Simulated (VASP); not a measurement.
Write the native input for VASP 6.6.1 that does the following.

* Task: single point
* Functional: PBE
* Potentials or basis: VASP PAW PBE potentials, release 64 (F, Ba_sv, Pb_d)
* Cutoff: 520 eV
* k mesh: 2 × 3 × 3
* Occupations: fermi-dirac, width 0.05 eV
* Spin: no spin polarisation
* Dipole correction: no
* Further INCAR settings: LREAL = Auto; ALGO = Fast; EDIFF = 1e-06; NBANDS = 76

The structure of Ba2Pb2F11 (a cell with a defect) lies in POSCAR:

```
Ba2Pb2F11
1.0
   10.0647490000     -0.0102870000     -0.0299090000
   -0.6035760000      4.9219660000      0.0085270000
   -0.6124920000     -0.6569660000      5.0122840000
F Ba Pb
11 2 2
Direct
    0.1376909247      0.2769497553      0.8804578207
    0.4100740580      0.2935177430      0.3243180313
    0.9242601256      0.1920010010      0.2066051133
    0.1371700145      0.9040475499      0.2976991736
    0.6363848300      0.9022489132      0.3180103437
    0.3567053060      0.7383608386      0.1037915442
    0.8483909182      0.6876272308      0.1066713551
    0.3558065053      0.1367798421      0.6890410629
    0.8566100783      0.1177811402      0.6998304627
    0.0512249400      0.6963817290      0.6630925222
    0.5622452225      0.7073500297      0.7452318382
    0.2464559979      0.4944109396      0.5004803021
    0.7652919765      0.4992746123      0.4788331633
    0.0111021598      0.9735836690      0.9923504547
    0.5081730632      0.0227669124      0.0155737015
```

The cell was built by a generator and needn't be a form met in nature.

The input as run:

INCAR

```
  ALGO = Fast
  EDIFF = 1E-6
  ENCUT = 520
  GGA = PE
  ISIF = 2
  ISMEAR = -1
  LASPH = T
  LCHARG = F
  LREAL = Auto
  LWAVE = F
  NBANDS = 76
  NELM = 100
  PREC = Accurate
  SIGMA = 0.05
```

KPOINTS

```
k-points
0
Gamma
  2 3 3
```

Potentials or basis: VASP PAW PBE potentials, release 64 (F, Ba_sv, Pb_d).

The run is started by

```console
$ cat potpaw_PBE.64/F/POTCAR potpaw_PBE.64/Ba_sv/POTCAR potpaw_PBE.64/Pb_d/POTCAR > POTCAR
$ mpirun -np 1 vasp_std > vasp.out
```

It gave:

```
Pressure               : 10.5 GPa
Largest force          : 6.994 eV/Å
Band gap on the k mesh : none (metal or under the smearing width)
```

Caveat: the k mesh is coarse (spacing up to 0.43 Å⁻¹), so the values aren't converged; an odd number of electrons without spin polarisation forces a metal; a magnetic or distorted state may lie lower.

It took 7.6 min on 1 thread of Intel(R) Xeon(R) 6975P-C (Granite Rapids) (shared host), peak memory 0.4 GiB.
